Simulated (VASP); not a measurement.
# Cs2RhC (P4/mmm) in VASP: single point with PBE

Aim: the single point of Cs2RhC with PBE.

All numbers are computed with VASP 6.6.1; they aren't measurements. Logs are shortened: lines on timing, memory, paths and dates and some standing lists are left out, and cuts for length are marked.

## Step 1: The cell of the first run

Symmetry: P4/mmm, No. 123, tetragonal system. The conventional cell has a = 3.453 Å, b = 3.453 Å, c = 9.195 Å, α = 90.00°, β = 90.00°, γ = 90.00°. Cs (site symmetry 4mm) has 4 C at 3.21 Å and 4 Cs at 3.45 Å and 4 Rh at 3.50 Å as nearest neighbours. Around Rh (site symmetry 4/mmm) lie 4 Rh at 3.45 Å and 8 Cs at 3.50 Å. C (site symmetry 4/mmm) is surrounded by 8 Cs at 3.21 Å and 4 C at 3.45 Å.

The cell was built by a generator and needn't be a form met in nature.

## Step 2: Single point, PBE (species swapped into the Pr2InAg type (P4/mmm, No. 123))

Contents of INCAR:

```
SYSTEM = Cs2RhC
  PREC = Accurate
  ENCUT = 520
  EDIFF = 1E-6
  ISMEAR = 0
  SIGMA = 0.1
  LREAL = .False.
  LASPH = .True.
  NELM = 100
  ALGO = Fast
  ISIF = 2
  LWAVE = .False.
  LCHARG = .False.
  GGA = PE
  NBANDS = 26
```

Contents of KPOINTS:

```
Automatic mesh
0
Gamma
  12 12 6
  0 0 0
```

Contents of POSCAR:

```
Cs2RhC
1.0
    3.4531002651      0.0000000000      0.0000000000
    0.0000000000      3.4531002651      0.0000000000
    0.0000000000      0.0000000000      9.1948734730
Cs Rh C
2 1 1
Direct
    0.5000000000      0.5000000000      0.2729963397
    0.5000000000      0.5000000000      0.7270036603
    0.0000000000      0.0000000000      0.0000000000
    0.0000000000      0.0000000000      0.5000000000
```

Potentials or basis: VASP PAW PBE potentials, release 64 (Cs_sv, Rh_pv, C).

Started as:

```console
> cat potpaw_PBE.64/Cs_sv/POTCAR potpaw_PBE.64/Rh_pv/POTCAR potpaw_PBE.64/C/POTCAR > POTCAR
> mpirun -np 1 vasp_std > vasp.out
```

OUTCAR:

```text
SYSTEM = Cs2RhC
   PREC = Accurate
   ENCUT = 520
   EDIFF = 1E-6
   ISMEAR = 0
   LREAL = .False.
   LASPH = .True.
   NELM = 100
   ISIF = 2
   GGA = PE

 ion  position               nearest neighbor table
   1  0.500  0.500  0.273-
   2  0.500  0.500  0.727-
   3  0.000  0.000  0.000-
   4  0.000  0.000  0.500-

  LATTYP: Found a simple tetragonal cell.
 ALAT       =     3.4531002651
 C/A-ratio  =     2.6627878622

  Lattice vectors:

 A1 = (   3.4531002651,   0.0000000000,   0.0000000000)
 A2 = (   0.0000000000,   3.4531002651,   0.0000000000)
 A3 = (   0.0000000000,   0.0000000000,   9.1948734730)

Analysis of symmetry for initial positions (statically):
=====================================================================
 Subroutine PRICEL returns:
 Original cell was already a primitive cell.

 Routine SETGRP: Setting up the symmetry group for a
 simple tetragonal supercell.

 Subroutine GETGRP returns: Found 16 space group operations
 (whereof 16 operations were pure point group operations)
 out of a pool of 16 trial point group operations.

The static configuration has the point symmetry D_4h.

Analysis of symmetry for dynamics (positions and initial velocities):
=====================================================================
 Subroutine PRICEL returns:
 Original cell was already a primitive cell.

 Routine SETGRP: Setting up the symmetry group for a
 simple tetragonal supercell.

 Subroutine GETGRP returns: Found 16 space group operations
 (whereof 16 operations were pure point group operations)
 out of a pool of 16 trial point group operations.

The dynamic configuration has the point symmetry D_4h.

 Subroutine INISYM returns: Found 16 space group operations
 (whereof 16 operations are pure point group operations),
 and found     1 'primitive' translations

----------------------------------------------------------------------------------------

                                     Primitive cell

  volume of cell :     109.6388

  direct lattice vectors                    reciprocal lattice vectors
     3.453100265  0.000000000  0.000000000     0.289594835  0.000000000  0.000000000
     0.000000000  3.453100265  0.000000000     0.000000000  0.289594835  0.000000000
     0.000000000  0.000000000  9.194873473     0.000000000  0.000000000  0.108756255

  length of vectors
     3.453100265  3.453100265  9.194873473     0.289594835  0.289594835  0.108756255

  position of ions in fractional coordinates (direct lattice)
     0.500000000  0.500000000  0.272996340
     0.500000000  0.500000000  0.727003660
     0.000000000  0.000000000  0.000000000
     0.000000000  0.000000000  0.500000000

  ion indices of the primitive-cell ions
   primitive index   ion index
                 1           1
                 2           2
                 3           3
                 4           4

----------------------------------------------------------------------------------------

 KPOINTS: Automatic mesh

Automatic generation of k-mesh.
 Grid dimensions read from file:
 generate k-points for:   12   12    6

 Generating k-lattice:

  Cartesian coordinates                     Fractional coordinates (reciprocal lattice)
     0.024132903  0.000000000  0.000000000     0.083333333  0.000000000  0.000000000
     0.000000000  0.024132903  0.000000000     0.000000000  0.083333333  0.000000000
     0.000000000  0.000000000  0.018126042     0.000000000  0.000000000  0.166666667

  Length of vectors
     0.024132903  0.024132903  0.018126042

  Shift w.r.t. Gamma in fractional coordinates (k-lattice)
     0.000000000  0.000000000  0.000000000

 Subroutine IBZKPT returns following result:
 ===========================================

 Found    112 irreducible k-points:

 Following reciprocal coordinates:
            Coordinates               Weight
  0.000000  0.000000  0.000000      1.000000
  0.083333  0.000000  0.000000      4.000000
  0.166667  0.000000  0.000000      4.000000
  0.250000  0.000000  0.000000      4.000000
  0.333333  0.000000  0.000000      4.000000
  0.416667  0.000000  0.000000      4.000000
[... 16 lines left out ...]
  0.333333  0.333333  0.000000      4.000000
  0.416667  0.333333  0.000000      8.000000
 [... further k-points ...]
   k-points           NKPTS =    112   k-points in BZ     NKDIM =    112   number of bands    NBANDS=     26
   number of dos      NEDOS =    301   number of ions     NIONS =      4
   total plane-waves  NPLWV =  54880
   dimension x,y,z NGX =    28 NGY =   28 NGZ =   70
   dimension x,y,z NGXF=    56 NGYF=   56 NGZF=  140
   ions per type =               2   1   1
   NGX,Y,Z   is equivalent  to a cutoff of  13.48, 13.48, 12.66 a.u.
   NGXF,Y,Z  is equivalent  to a cutoff of  26.96, 26.96, 25.31 a.u.
 SYSTEM =  Cs2RhC
   PREC   = accura    normal or accurate (medium, high low for compatibility)
   ISTART =      0    job   : 0-new  1-cont  2-samecut
   ICHARG =      2    charge: 1-file 2-atom 10-const
   ISPIN  =      1    spin polarized calculation?
   LNONCOLLINEAR =      F non collinear calculations
   LSORBIT =      F    spin-orbit coupling
   LASPH  =      T    aspherical Exc in radial PAW
   ENCUT  =  520.0 eV  38.22 Ry    6.18 a.u.   6.42  6.42 17.10*2*pi/ulx,y,z
   NELM   =    100;   NELMIN=  2; NELMDL= -5     # of ELM steps
   EDIFF  = 0.1E-05   stopping-criterion for ELM
   LREAL  =      F    real-space projection
   EDIFFG = 0.1E-04   stopping-criterion for IOM
   NSW    =      0    number of steps for IOM
   IBRION =     -1    ionic relax: 0-MD 1-quasi-New 2-CG
   NFREE  =      0    steps in history (QN), initial steepest desc. (CG)
   ISIF   =      2    stress and relaxation
   ISYM   =      2    0-nonsym 1-usesym 2-fastsym
   POTIM  = 0.5000    time-step for ionic-motion
   TEBEG  =    0.0;   TEEND  =   0.0 temperature during run
   PSTRESS=    0.0 pullay stress
   NELECT =      37.0000    total number of electrons
   NUPDOWN=      -1.0000    fix difference up-down
   EMIN   =  10.00;   EMAX   =-10.00  energy-range for DOS
   EFERMI =   0.00;   METHOD = LEGACY
   ISMEAR =     0;   SIGMA  =   0.10  broadening in eV -4-tet -1-fermi 0-gaus
   EFERMI_NEDOS =   21; number of points for ismear=-14 and -15
   IALGO  =     68    algorithm
   IMIX   =      4    mixing-type and parameters
     AMIX     =   0.40;   BMIX     =  1.00
     AMIX_MAG =   1.60;   BMIX_MAG =  1.00
  volume/ion in A,a.u.               =      27.41       184.97
  Fermi-wavevector in a.u.,A,eV,Ry     =   1.139779  2.153870 17.675280  1.299096
  Thomas-Fermi vector in A             =   2.276482
   LORBIT       =      0    0 simple, 1 ext, 2 COOP (PROOUT), +10 PAW based schemes
   GGA     = PE    functional components
   LHFCALC =     F    Hartree Fock is set to
   AEXX    =    0.0000 exact exchange contribution
   IVDW    =     0    specifies the selected vdW correction
   LEPSILON=     F    determine dielectric tensor
   LRPA    =     F    only Hartree local field effects (RPA)
 non-spin polarized calculation
 RMM-DIIS sequential band-by-band and
 Gauss-broadening in eV      SIGMA  =   0.10
  energy-cutoff  :      520.00
  volume of cell :      109.64
 maximum number of plane-waves:      2995
 NGX is ok and might be reduce to    28
   NGX = 13   NGY = 13   NGZ = 35

 number of electron      36.9999992 magnetization

 Free energy of the ion-electron system (eV)
  ---------------------------------------------------
  ext. energy  EPLUGINS =         0.00000000
  ---------------------------------------------------
  free energy    TOTEN  =       -10.10587874 eV

  energy without entropy =      -10.05935689  energy(sigma->0) =      -10.08261781

 E-fermi :   3.1672     XC(G=0):  -9.6541

 val. band max:        3.1577333874   @ k =   0.4167   0.1667   0.3333
 cond. band min:       3.1768823155   @ k =   0.4167   0.0000   0.1667
 fundamental gap:      0.0191489281
 Fermi energy:         3.1672465865

 k-point     1 :       0.0000    0.0000    0.0000
  band No.  band energies     occupation
      1     -41.4690      2.00000
      2     -41.4690      2.00000
      3     -41.2626      2.00000
      4     -18.7745      2.00000
      5     -18.7257      2.00000
      6      -7.0172      2.00000
[... 18 lines left out ...]
     25       6.6043      0.00000
     26       9.0051      0.00000

 k-point     2 :       0.0833    0.0000    0.0000
  band No.  band energies     occupation
      1     -41.4706      2.00000
      2     -41.4689      2.00000
      3     -41.2624      2.00000
      4     -18.7485      2.00000
      5     -18.7005      2.00000
      6      -6.9699      2.00000
[... 18 lines left out ...]
     25       6.8413      0.00000
     26       9.0710      0.00000

 k-point     3 :       0.1667    0.0000    0.0000
  band No.  band energies     occupation
      1     -41.4749      2.00000
      2     -41.4686      2.00000
      3     -41.2621      2.00000
      4     -18.6760      2.00000
      5     -18.6303      2.00000
      6      -6.8447      2.00000
[... 18 lines left out ...]
     25       7.7633      0.00000
     26       9.3942      0.00000

 k-point     4 :       0.2500    0.0000    0.0000
  band No.  band energies     occupation
      1     -41.4808      2.00000
      2     -41.4681      2.00000
      3     -41.2616      2.00000
      4     -18.5733      2.00000
      5     -18.5312      2.00000
      6      -6.7419      2.00000
[... 18 lines left out ...]
     25       7.9617      0.00000
     26       9.6974      0.00000
[... 496 lines left out ...]
      1     -41.4916      2.00000
      2     -41.4789      2.00000
      3     -41.2595      2.00000
      4     -18.1649      2.00000
      5     -18.1323      2.00000
      6      -7.0079      2.00000
[... 18 lines left out ...]
     25       9.7669      0.00000
     26       9.7857      0.00000

 k-point    23 :       0.3333    0.3333    0.0000
  band No.  band energies     occupation
      1     -41.4853      2.00000
      2     -41.4852      2.00000
      3     -41.2595      2.00000
      4     -18.1715      2.00000
      5     -18.1378      2.00000
      6      -6.4421      2.00000
[... 18 lines left out ...]
     25       9.4060      0.00000
     26       9.4985      0.00000

 k-point    24 :       0.4167    0.3333    0.0000
  band No.  band energies     occupation
      1     -41.4895      2.00000
      2     -41.4849      2.00000
      3     -41.2592      2.00000
      4     -18.0938      2.00000
      5     -18.0615      2.00000
      6      -6.6388      2.00000
[... 18 lines left out ...]
     25       9.3144      0.00000
     26       9.5843      0.00000

 [... further k-points ...]

------------------------ aborting loop because EDIFF is reached ----------------------------------------

  FORCE on cell =-STRESS in cart. coord.  units (eV):
  Direction    XX          YY          ZZ          XY          YZ          ZX
  --------------------------------------------------------------------------------------
  -------------------------------------------------------------------------------------
  Total        0.2219386      0.2219386      0.1866466      0.0000000     -0.0000000     -0.0000000
  in kB        3.2432419      3.2432419      2.7275109      0.0000000     -0.0000000     -0.0000000
  external PRESSURE =       3.0713316 kB  Pullay stress =       0.0000000 kB

 VOLUME and BASIS-vectors are now :
 -----------------------------------------------------------------------------
  energy-cutoff  :      520.00
  volume of cell :      109.64
      direct lattice vectors                 reciprocal lattice vectors
     3.453100265  0.000000000  0.000000000     0.289594835  0.000000000  0.000000000
     0.000000000  3.453100265  0.000000000     0.000000000  0.289594835  0.000000000
     0.000000000  0.000000000  9.194873473     0.000000000  0.000000000  0.108756255

 POSITION                                       TOTAL-FORCE (eV/Angst)
 -----------------------------------------------------------------------------------
      1.72655      1.72655      2.51017        -0.000000      0.000000      0.011260
      1.72655      1.72655      6.68471         0.000000     -0.000000     -0.011260
      0.00000      0.00000      0.00000        -0.000000     -0.000000      0.000000
      0.00000      0.00000      4.59744        -0.000000     -0.000000      0.000000
 -----------------------------------------------------------------------------------
    total drift:                               -0.000000      0.000000     -0.000000

  FREE ENERGIE OF THE ION-ELECTRON SYSTEM (eV)
  ---------------------------------------------------
  free  energy   TOTEN  =       -10.1058787443 eV

  energy  without entropy=      -10.0593568856  energy(sigma->0) =      -10.08261781
```

Run time: 5.3 min. Hardware: 1 thread of Intel Xeon Platinum 8488C (Sapphire Rapids), shared host; peak memory 0.45 GiB.

What came out:

```
Free energy            : -10.1059 eV
Pressure               : 0.3 GPa
Largest force          : 0.011 eV/Å
Band gap on the k mesh : none (metal or under the smearing width)
```

Forces on the atoms (eV/Å):
```
Cs   0.000  0.000  0.011
Cs   0.000  0.000 -0.011
Rh   0.000  0.000  0.000
C    0.000  0.000  0.000
```

Levels at points of the mesh, in eV from the Fermi level:
| k point | band 15 | band 16 | band 17 | band 18 | band 19 | band 20 | band 21 | band 22 |
| --- | --- | --- | --- | --- | --- | --- | --- | --- |
| (0.00, 0.00, 0.00) | -0.62 | -0.45 | -0.14 | -0.14 | 0.11 | 0.99 | 0.99 | 3.28 |
| (0.50, 0.00, 0.00) | -0.71 | -0.40 | -0.38 | -0.17 | -0.14 | 1.10 | 1.71 | 2.33 |
| (0.50, 0.50, 0.00) | -1.04 | -1.04 | -0.86 | -0.86 | -0.84 | 0.51 | 2.31 | 3.15 |
| (0.00, 0.00, 0.50) | -1.09 | -0.16 | -0.16 | 0.11 | 0.55 | 1.02 | 1.02 | 2.34 |
| (0.50, 0.00, 0.50) | -0.59 | -0.38 | -0.24 | -0.14 | 0.21 | 1.11 | 1.93 | 2.06 |
| (0.50, 0.50, 0.50) | -1.38 | -1.18 | -0.36 | -0.36 | -0.05 | 0.51 | 1.64 | 2.70 |

Spin-orbit coupling is left out, which matters for the levels of Cs.
